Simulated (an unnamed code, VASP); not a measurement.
# Ag (Ag(110)) in two plane-wave programs

Aim: how closely do two programs agree when they are given the same cell, functional and k mesh?

Calculated with the unnamed code; plane waves, with VASP 6.6.1 beside it; band structure at PBE.

**1. Starting point**

The cell holds 7 atoms: 7 Ag. Its edges and angles: a = 4.090 Å, b = 2.892 Å, c = 26.676 Å, α = 90.0°, β = 90.0°, γ = 90.0°. Vacuum lies along c.

**2. The unnamed code: band structure, PBE**

The unnamed code runs on its default PAW (the set named soft_2) files.

A single point gives forces, pressure and levels at one fixed geometry, so differences don't come from the geometry; what else differs is listed under the comparison.

File input.yaml:

```yaml
crystal:
  lattice:
    - [4.09, 0.0, 0.0]
    - [0.0, 2.8920667351, 0.0]
    - [0.0, 0.0, 26.6762002052]
  atoms:
    - { symbol: Ag, position: [0.0, 0.0, 0.3373793843] }
    - { symbol: Ag, position: [0.5, 0.5, 0.3915862562] }
    - { symbol: Ag, position: [0.0, 0.0, 0.4457931281] }
    - { symbol: Ag, position: [0.5, 0.5, 0.5] }
    - { symbol: Ag, position: [0.0, 0.0, 0.5542068719] }
    - { symbol: Ag, position: [0.5, 0.5, 0.6084137438] }
    - { symbol: Ag, position: [0.0, 0.0, 0.6626206157] }
hamiltonian:
  xc: pbe
  pseudopotentials: { kind: paw }
kpoints:
  mp_grid: { grid: [12, 18, 1] }
  band_path:
    path:
      - [0.0, 0.0, 0.0]
      - [-0.07692, 0.0, 0.0]
      - [-0.15385, 0.0, 0.0]
      - [-0.26923, 0.0, 0.0]
      - [-0.34615, 0.0, 0.0]
      - [-0.42308, 0.0, 0.0]
      - [-0.5, 0.0, 0.0]
      - [-0.5, -0.07692, 0.0]
      - [-0.5, -0.19231, 0.0]
      - [-0.5, -0.26923, 0.0]
      - [-0.5, -0.34615, 0.0]
      - [-0.5, -0.46154, 0.0]
      - [-0.5, -0.5, 0.0]
      - [-0.42308, -0.5, 0.0]
      - [-0.30769, -0.5, 0.0]
      - [-0.23077, -0.5, 0.0]
      - [-0.11538, -0.5, 0.0]
      - [-0.03846, -0.5, 0.0]
      - [0.0, -0.5, 0.0]
      - [0.0, -0.38462, 0.0]
      - [0.0, -0.30769, 0.0]
      - [0.0, -0.23077, 0.0]
      - [0.0, -0.11538, 0.0]
      - [0.0, -0.03846, 0.0]
      - [-0.03846, -0.03846, 0.0]
      - [-0.11538, -0.11538, 0.0]
      - [-0.19231, -0.19231, 0.0]
      - [-0.30769, -0.30769, 0.0]
      - [-0.38462, -0.38462, 0.0]
      - [-0.5, -0.5, 0.0]
    npoints: 1
scf:
  occupations: { method: fermi_dirac, width: 0.1 }
  n_extra_bands: 9
efield:
  axis: 3
  dipole_correction: true
  ramp_width: 0.04
output:
  forces: true
  eigenvalues: true
  write_density: true
  write_potential: true
  elf: true
  volumetric_format: npy
```

Run with:

```
$ dft run input.yaml --threads 4 --pin off --max-ram 9216MiB --backend cpu --events-out ev --progress --plain --runs-dir out
```

Numbers of over 12 decimals in the logs are rounded to 6 here.

Log:

```text
scf.n_extra_bands = 9 over 67 filled bands (N_el = 133.0): the run solves 76 bands
Engine: dft, x86_64-unknown-linux-gnu
Pseudopotentials: kind: paw
Pseudopotential: Ag, paw, valence charge 19, recommended cutoff 420 eV (normal), Ag.paw
Functional definition: PBE
  parameter kappa = 0.804
  parameter beta = 0.066725
  exchange = pbe_x(kappa = kappa, mu = beta*pi^2/3)
  correlation = pbe_c(beta = beta)
Crystal: 7 atoms, lattice volume = 315.541 Å³
Basis set: ecut = 420 eV, 6169 PW (Γ), exchange–correlation on 60×40×360 points (8 copies of the dense FFT grid, shifted against one another)
Bands: 76, of which v1, the nominal top of the filled ones, is band 67 counted from 1 (66 counted from 0)
Symmetry: 4 space group operations
k-points: 70 of 216
Non-local potential: Ag, projectors of the file, l = 0: 3, l = 1: 2, l = 2: 2, l = 3: 1
PAW form: soft (Blöchl's): semilocal exchange-correlation on the pseudo side does not see the compensation charge
PAW one-centre angular grid: Ag, 590 points (default); XC on 64 Gauss nodes
Initial density: superposition of atomic densities (neutral atoms: chi_scale 0, normalization atom), corrected by the library's trained network
Initial wavefunctions: pseudopotential atomic-orbital guess
Functional: x = pbe(κ = 0.804, μ = 0.219515), c = pbe(β = 0.066725)
SCF iter   1: F=—  HF=-53132.543343 eV  |F-HF|=—  |Δ(HF+E_count)|=         —  Δρ=9.79e-4  dr2=3.72e-3  ethr=1.77e-3  p=0.000 e·Å  D=2.44e-13 V/Å  ΔV_dip=-0.00 eV  dr2_dipole=7.55e-9  V_vac-E_F(+/−)=4.08/4.08 eV  ⟨swp⟩=7.1  Hψ=21339  notcnv=0  defer=16
efield: sawtooth ramp at fractional position 0.9800 (placed from the atoms, in the widest stretch of the axis that holds none; the zero of the levels goes with the place), width 0.0400; the density the first Hamiltonian is built on has a dipole p = 0.000 e·Å; the dipole correction subtracts the counter field D = 2.44e-13 V/Å, which shifts the + side's vacuum level by -0.00 eV against the − side's; the planar-averaged density in the ramp window peaks in size at 3.3e-6 e/Å³
preconditioner: auto → LDOS  [metal: Δε(μ)=0.015 eV  Ē_g=8.000 eV  σ=0.100 eV  W_gap=0.04  n_scr=64 (ndim 8)  ℏωp=18.3 eV  f_vac=0.575  D(μ)=2.06/eV (n_scr^D=8)  β→1.0]
SCF iter   2: F=—  HF=-53132.551821 eV  |F-HF|=—  |Δ(HF+E_count)|=   8.48e-3  Δρ=9.84e-4  dr2=3.00e-3  ethr=2.80e-6  p=0.000 e·Å  D=3.24e-6 V/Å  ΔV_dip=-0.00 eV  dr2_dipole=8.73e-9  V_vac-E_F(+/−)=4.12/4.12 eV  ⟨swp⟩=3.0  Hψ=13905  notcnv=0  defer=67
SCF iter   3: F=—  HF=-53132.551036 eV  |F-HF|=—  |Δ(HF+E_count)|=   7.85e-4  Δρ=2.38e-4  dr2=1.66e-4  ethr=2.25e-6  p=0.000 e·Å  D=1.07e-6 V/Å  ΔV_dip=-0.00 eV  dr2_dipole=1.68e-9  V_vac-E_F(+/−)=4.12/4.12 eV  ⟨swp⟩=2.1  Hψ=10011  notcnv=0  defer=67
SCF iter   4: F=—  HF=-53132.551045 eV  |F-HF|=—  |Δ(HF+E_count)|=   9.02e-6  Δρ=4.88e-5  dr2=9.29e-6  ethr=1.25e-7  p=0.000 e·Å  D=4.98e-7 V/Å  ΔV_dip=-0.00 eV  dr2_dipole=8.42e-11  V_vac-E_F(+/−)=4.12/4.12 eV  ⟨swp⟩=2.1  Hψ=8026  notcnv=0  defer=67
SCF iter   5: F=—  HF=-53132.551132 eV  |F-HF|=—  |Δ(HF+E_count)|=   8.78e-5  Δρ=1.97e-5  dr2=1.06e-6  ethr=6.98e-9  p=0.000 e·Å  D=2.82e-7 V/Å  ΔV_dip=-0.00 eV  dr2_dipole=1.68e-12  V_vac-E_F(+/−)=4.13/4.13 eV  ⟨swp⟩=3.2  Hψ=12418  notcnv=0  defer=66
SCF iter   6: F=-53132.551133 eV  HF=-53132.551133 eV  |F-HF|=9.17e-8  |Δ(HF+E_count)|=   3.45e-7  Δρ=4.98e-6  dr2=6.98e-8  ethr=7.52e-11  p=0.000 e·Å  D=1.36e-7 V/Å  ΔV_dip=-0.00 eV  dr2_dipole=1.17e-13  V_vac-E_F(+/−)=4.13/4.13 eV  ⟨swp⟩=15.0  Hψ=43595  notcnv=0
SCF 1 converged in 6 iterations: F = -53132.551133 eV  dr2 = 6.98e-8
  greatest PAW one-centre occupation: 1.000 electrons in one spin orbital (limit 2), on the Ag atom at site 3 (counted from 0), in its partial waves of l = 0
NSCF: frozen V_eff on 30 k-points
efield: sawtooth ramp at fractional position 0.9800 (kept from the solve that this one continues, or follows in the run), width 0.0400; the density the first Hamiltonian is built on has a dipole p = 0.000 e·Å; the dipole correction subtracts the counter field D = 1.36e-7 V/Å, which shifts the + side's vacuum level by -0.00 eV against the − side's; the planar-averaged density in the ramp window peaks in size at 5.8e-7 e/Å³
WARN: The output density's exchange-correlation potential varies sharply where the density is thin. Do not read a vacuum level from v_tot or v_xc, or from such a field of the output density. On a cell that repeats whose density bears no net charge and no dipole along the vacuum's axis use v_es (v_loc + v_h of the components); under efield.dipole_correction with no amplitude use v_es + v_field, which holds any externa [...]
SCF converged after 6 iterations
Free energy (F): -53132.551133 eV
Harris-Foulkes:  -53132.551133 eV  (|F-HF|=9.17e-8)
Internal energy: -53132.484369 eV  (E = F + TS)
E sigma→0 (E₀):  -53132.517751 eV
Entropy (-TS):   -0.066764 eV (-9.538 meV/atom)
Fermi energy:    4.024098 eV
Dipole field:    D = -0.000000 V/Å  (p = -0.000000 e·Å, saw-weighted, corrected)
Work function:   Φ+ = 4.1266 eV   Φ− = 4.1266 eV
Levels:          The Fermi level and band energies are counted from a zero that moves with the ramp; work functions are not
--- Per-component energies (eV) ---
  E_band       = -3396.486026
  E_kinetic    = 3691.512029
  E_local      = -248814.594254  (includes V_loc(G=0)·N_el)
  E_nonlocal   = 561.546491
  E_hartree    = 122845.295030
  E_xc         = -1292.005904
  E_vxc        = -1641.267154  (∫ρ·V_xc dr)
  E_paw        = -27316.122470  (= ΣΔE_a)
  E_vpaw       = -2884.239784  (= ΣTr[D̂ρ^β])
  E_aug_tail   = 0.002282  (compensation charges beyond the density's cutoff)
  E_efield     = 0.000000  (sawtooth field / dipole correction)
  E_vefield    = 0.000000  (∫n·V_field dr)
  E_ewald      = 97191.882428
  E_smearing   = -0.066764  (= −TS)
  E_closure    = 0.000000  (closes the sum)
  Σ components = -53132.551133   (vs F -53132.551133, Δ=0.00e0)
--- Forces (eV/Å), atoms counted from 1 ---
  atom   1  Ag     0.00000000     0.00000000     0.05668073
  atom   2  Ag     0.00000000     0.00000000    -0.32458609
  atom   3  Ag     0.00000000     0.00000000    -0.02894388
  atom   4  Ag     0.00000000     0.00000000     0.00000028
  atom   5  Ag     0.00000000     0.00000000     0.02894388
  atom   6  Ag     0.00000000     0.00000000     0.32458627
  atom   7  Ag     0.00000000     0.00000000    -0.05668088
  max |Σ_I F_I| component: 3.15e-7 eV/Å
--- Band table (eV; the first three rows and the last of 70) ---
  k-point 0: bands = [... 63 lower, 1.1252, 1.2394, 1.2406, 2.6516, 4.4472, 6.2566, 6.3427, 7.7697, ... 5 higher]
  k-point 1: bands = [... 63 lower, 1.1812, 1.1853, 1.2525, 2.6971, 4.5099, 6.4059, 6.4086, 7.8271, ... 5 higher]
  k-point 2: bands = [... 63 lower, 1.1011, 1.2285, 1.2927, 2.8331, 4.6933, 6.6005, 6.8258, 7.9975, ... 5 higher]
  k-point 69: bands = [... 63 lower, 4.2369, 4.3087, 5.7320, 5.9481, 7.5423, 7.6772, 7.6988, 7.9451, ... 5 higher]
```

Run time: 42 s. Hardware: 4 threads of Intel Xeon Platinum 8488C (Sapphire Rapids), shared host; peak memory 1.6 GiB.

Reading the cycles: dr2 is the Hartree energy of the density residual (eV), the measure of convergence; HF is the Harris–Foulkes estimate of the energy, which meets the free energy F at convergence.

**3. VASP: band structure, PBE**

The same cell, functional, mesh and smearing now go to VASP, with its own data sets and cutoff.

Lines of VASP's logs that name or quote its potential files are left out.

File INCAR:

```
SYSTEM = Ag
PREC = Normal
ENCUT = 300
EDIFF = 1E-06
NELM = 120
ISMEAR = -1
SIGMA = 0.1
LREAL = .FALSE.
ALGO = Fast
GGA = PE
NBANDS = 58
LORBIT = 11
LWAVE = .FALSE.
LCHARG = .TRUE.
IDIPOL = 3
LDIPOL = .TRUE.
DIPOL = 0.5 0.5 0.5
LVHAR = .TRUE.
LVACPOTAV = .TRUE.
LELF = .TRUE.
NEDOS = 1500
```

File POSCAR:

```
Ag
1.0
    4.0900000000      0.0000000000      0.0000000000
    0.0000000000      2.8920667351      0.0000000000
    0.0000000000      0.0000000000     26.6762002052
Ag
7
Direct
    0.0000000000      0.0000000000      0.3373793843
    0.5000000000      0.5000000000      0.3915862562
    0.0000000000      0.0000000000      0.4457931281
    0.5000000000      0.5000000000      0.5000000000
    0.0000000000      0.0000000000      0.5542068719
    0.5000000000      0.5000000000      0.6084137438
    0.0000000000      0.0000000000      0.6626206157
```

File KPOINTS:

```
Automatic mesh
0
Gamma
12 18 1
0 0 0
```

File KPOINTS_OPT:

```
Line mode
14
Line-mode
Reciprocal
  0.00000000   0.00000000   0.00000000 GAMMA
 -0.50000000   0.00000000   0.00000000 X

 -0.50000000   0.00000000   0.00000000 X
 -0.50000000  -0.50000000   0.00000000 S

 -0.50000000  -0.50000000   0.00000000 S
  0.00000000  -0.50000000   0.00000000 Y

  0.00000000  -0.50000000   0.00000000 Y
  0.00000000   0.00000000   0.00000000 GAMMA

  0.00000000   0.00000000   0.00000000 GAMMA
 -0.50000000  -0.50000000   0.00000000 S
```

Potentials, in the order of the species: Ag (PBE family, release 64).

Run with:

```
$ mpirun -np 2 vasp_std
```

Log:

```text
[banner, memory and clock lines left out]
running    2 mpi-ranks, on    1 nodes
 distrk:  each k-point on    2 cores,    1 groups
 distr:  one band on    1 cores,    2 groups

 POSCAR found type information on POSCAR Ag
 POSCAR found :  1 types and       7 ions
 LDA part: xc-table for (Slater+PW92), standard interpolation
 POSCAR, INCAR and KPOINTS ok, starting setup
 FFT: planning ... GRIDC
 FFT: planning ... GRID_SOFT
 FFT: planning ... GRID
 WAVECAR not read
 entering main loop
       N       E                     dE             d eps       ncg     rms          rms(c)
DAV:   1     0.343794630623E+03    0.34379E+03   -0.26514E+04  8632   0.740E+02
DAV:   2    -0.103645720337E+02   -0.35416E+03   -0.33667E+03  8908   0.209E+02
DAV:   3    -0.192156000299E+02   -0.88510E+01   -0.87695E+01  9314   0.348E+01
DAV:   4    -0.192939959016E+02   -0.78396E-01   -0.78379E-01  9786   0.332E+00
DAV:   5    -0.192954481250E+02   -0.14522E-02   -0.14522E-02  9426   0.423E-01    0.121E+01
RMM:   6    -0.178496718570E+02    0.14458E+01   -0.41800E+00  8192   0.909E+00    0.797E+00
RMM:   7    -0.177930836364E+02    0.56588E-01   -0.21109E-01  8994   0.171E+00    0.416E+00
RMM:   8    -0.177810210757E+02    0.12063E-01   -0.20886E-02  9025   0.600E-01    0.308E-01
RMM:   9    -0.177794791367E+02    0.15419E-02   -0.38293E-03  9304   0.253E-01    0.992E-02
RMM:  10    -0.177792800635E+02    0.19907E-03   -0.40202E-04  9422   0.801E-02    0.642E-02
RMM:  11    -0.177791359641E+02    0.14410E-03   -0.16825E-04  9710   0.489E-02    0.241E-02
RMM:  12    -0.177791216292E+02    0.14335E-04   -0.49770E-05  9842   0.266E-02    0.133E-02
RMM:  13    -0.177792343622E+02   -0.11273E-03   -0.24248E-05 10068   0.170E-02    0.108E-02
RMM:  14    -0.177793593267E+02   -0.12496E-03   -0.12615E-05  9705   0.991E-03    0.592E-03
RMM:  15    -0.177794777477E+02   -0.11842E-03   -0.44699E-06  8123   0.696E-03    0.284E-03
RMM:  16    -0.177795187712E+02   -0.41024E-04   -0.15871E-06  7733   0.381E-03    0.201E-03
RMM:  17    -0.177795547705E+02   -0.35999E-04   -0.13591E-06  7741   0.324E-03    0.961E-04
RMM:  18    -0.177795597467E+02   -0.49762E-05   -0.16562E-07  6577   0.123E-03    0.601E-04
RMM:  19    -0.177795622697E+02   -0.25230E-05   -0.81244E-08  5025   0.801E-04    0.281E-04
RMM:  20    -0.177795642516E+02   -0.19819E-05   -0.53096E-08  5186   0.851E-04    0.208E-04
RMM:  21    -0.177795667924E+02   -0.25408E-05   -0.26955E-08  4870   0.750E-04    0.153E-04
RMM:  22    -0.177795676073E+02   -0.81485E-06   -0.60874E-09  4187   0.589E-04
|                                                                             |
|           W    W    AA    RRRRR   N    N  II  N    N   GGGG   !!!           |
|           W    W   A  A   R    R  NN   N  II  NN   N  G    G  !!!           |
|           W    W  A    A  R    R  N N  N  II  N N  N  G       !!!           |
|           W WW W  AAAAAA  RRRRR   N  N N  II  N  N N  G  GGG   !            |
|           WW  WW  A    A  R   R   N   NN  II  N   NN  G    G                |
|           W    W  A    A  R    R  N    N  II  N    N   GGGG   !!!           |
|                                                                             |
|     Did not find any points to average over, which means that no vacuum     |
|     field-free region was found. Please increase the size of  your cell     |
|     in the dimension of the dipole correction to obtain accurate            |
|     workfunction values.                                                    |
|                                                                             |

   1 F= -.17779568E+02 E0= -.17746287E+02  d E =-.665607E-01
 Start KPOINTS_OPT (optional k-point list driver)
k-point batch [1-70\70]
       N       E                     dE             ncg
DAV:   1     0.535869639927E+04   -0.91213E+05     8850
DAV:   2    -0.183362937740E+05   -0.23695E+05     8976
DAV:   3    -0.188946884027E+05   -0.55839E+03     9354
DAV:   4    -0.188997050027E+05   -0.50166E+01    10322
DAV:   5    -0.188997732381E+05   -0.68235E-01     9368
DAV:   6    -0.188997760116E+05   -0.27735E-02    10734
DAV:   7    -0.188997760899E+05   -0.78266E-04     8142
DAV:   8    -0.188997760933E+05   -0.34427E-05     6062
DAV:   9    -0.188997760939E+05   -0.58165E-06     5216
```

(Part 1 of 2 ends here.)

[Lines on the potential files, build, host, timing and source positions are cut from VASP's logs without a mark.]

[Logs are printed without paths, hosts, clocks, repeated set-up lines and the standing remarks that a program may print on its own settings, such as how far it seeks lower states.]

[Hosts, paths, dates, database ids (printed as entryN), source tags and the programs' standing remarks are cut or masked in the printed files.]
